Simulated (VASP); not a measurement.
Given:

```cif
data_Al4N4
_chemical_formula_sum 'Al4 N4'
_space_group_name_H-M_alt 'F-43m'
_space_group_IT_number 216
_space_group_name_Hall 'F -4 2 3'
_cell_length_a 4.37753
_cell_length_b 4.37753
_cell_length_c 4.37753
_cell_angle_alpha 90.000
_cell_angle_beta 90.000
_cell_angle_gamma 90.000
loop_
_atom_site_label
_atom_site_type_symbol
_atom_site_symmetry_multiplicity
_atom_site_Wyckoff_symbol
_atom_site_fract_x
_atom_site_fract_y
_atom_site_fract_z
_atom_site_occupancy
Al1 Al 4 a 0.00000 0.00000 0.00000 1
N1 N 4 d 0.75000 0.75000 0.75000 1
```
(The calculation used a cell of 2 atoms; values per cell refer to that cell.)

Level of theory: PBEsol GGA, VASP's PBE PAW potentials (set 64) (plane waves; VASP). Run with 600 eV cut-off, 10×10×10 Γ-centred mesh, Gaussian smearing of 0.050 eV, potentials Al N.

Each relaxation starts from this cell; other phases were not tried.

The cell is relaxed at 1 GPa. What happens?

The volume per atom goes from 10.49 to 10.43 Å³ (-0.6 %), and the cell becomes a = 4.369 Å, b = 4.369 Å, c = 4.369 Å, α = 90.00°, β = 90.00°, γ = 90.00°, space group F-43m. The gap on the mesh goes from 3.18 to 3.19 eV.

The cell is relaxed at 15 GPa. What happens?

The volume per atom goes from 10.49 to 9.81 Å³ (-6.4 %), and the cell becomes a = 4.282 Å, b = 4.282 Å, c = 4.282 Å, α = 90.00°, β = 90.00°, γ = 90.00°, space group F-43m. The gap on the mesh goes from 3.18 to 3.21 eV.

Failed runs are left out, and for metals the shear rows, which the mesh's noise covers.

The compound is AlN in the zinc blende structure, a metastable form; wurtzite is the usual one.
